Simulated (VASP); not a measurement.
# Settings for SiH₂Cl₂: molecular dynamics at constant energy

SiH₂Cl₂, molecule in box, 5 atoms in the cell. PBE, molecular dynamics; PAW potentials Cl, Si, H (PBE set). VASP 6.6.1.

Wanted: spread of the conserved energy within 1 meV/atom.

Ensemble: NVE; Temperature set (K): 600; Hydrogen mass (amu): natural.

POSCAR:
```
SiH2Cl2
1.0
   12.0000000000      0.0000000000      0.0000000000
    0.0000000000     12.0000000000      0.0000000000
    0.0000000000      0.0000000000     12.0000000000
Cl Si H
2 1 2
Direct
    0.3997250000      0.4758583300      0.6250541700
    0.4194666700      0.6083750000      0.3806125000
    0.4974666700      0.5026666700      0.4885375000
    0.5154000000      0.3951250000      0.4316791700
    0.6024416700      0.5550250000      0.5253958300
```

## Time step (fs)

| Time step (fs) | Spread of the conserved energy (meV/atom) | Time (s) |
|---|---|---|
| 3 | 2.9 | 24 |
| 2 | 0.9 | 31 |
| 1.5 | 0.4 | 35 |
| 1 | 0.2 | 43 |
| 0.75 | 0.1 | 48 |
| 0.5 | 0.1 | 71 |
| 0.25 (reference) | 0.0 | 104 |

Chosen: 2, the loosest value from which every tighter one stays within the tolerance.

## All choices together

| Input | Spread of the conserved energy (meV/atom) | Time (s) |
|---|---|---|
| chosen settings | 0.9 | 31 |
| reference settings throughout | 0.0 | 104 |

The tolerance is met.

## The input

INCAR:
```
  GGA = PE
  PREC = Normal
  ENCUT = 260
  EDIFF = 1E-6
  NELMIN = 4
  NELM = 60
  ALGO = Normal
  LREAL = Auto
  LASPH = True
  ISMEAR = 0
  SIGMA = 0.05
  ISYM = 0
  LWAVE = False
  LCHARG = False
  IBRION = 0
  NSW = 20
  POTIM = 2.0
  TEBEG = 600
  MDALGO = 1
  ANDERSEN_PROB = 0.0
  ISIF = 0
  RANDOM_SEED = 124619 0 0
  NCORE = 4
```

KPOINTS:
```
k-points
0
Gamma
  1 1 1
```

Commands:
```
cat potpaw_PBE.64/Cl/POTCAR potpaw_PBE.64/Si/POTCAR potpaw_PBE.64/H/POTCAR > POTCAR
mpirun -np 4 vasp_gam > vasp.out
```

Limits: 40 fs of 5 atoms are too short for converged averages.

The chosen input took VASP 6.6.1 31 s on 4 cores (Intel Xeon 6975P-C (Granite Rapids)), a shared host.

## An input that fails: time step far too long

It runs to its end, but gives no usable result.

Changed tags against the starting input:
```
- NSW = 80
- POTIM = 0.5
+ NSW = 20
+ POTIM = 5
```
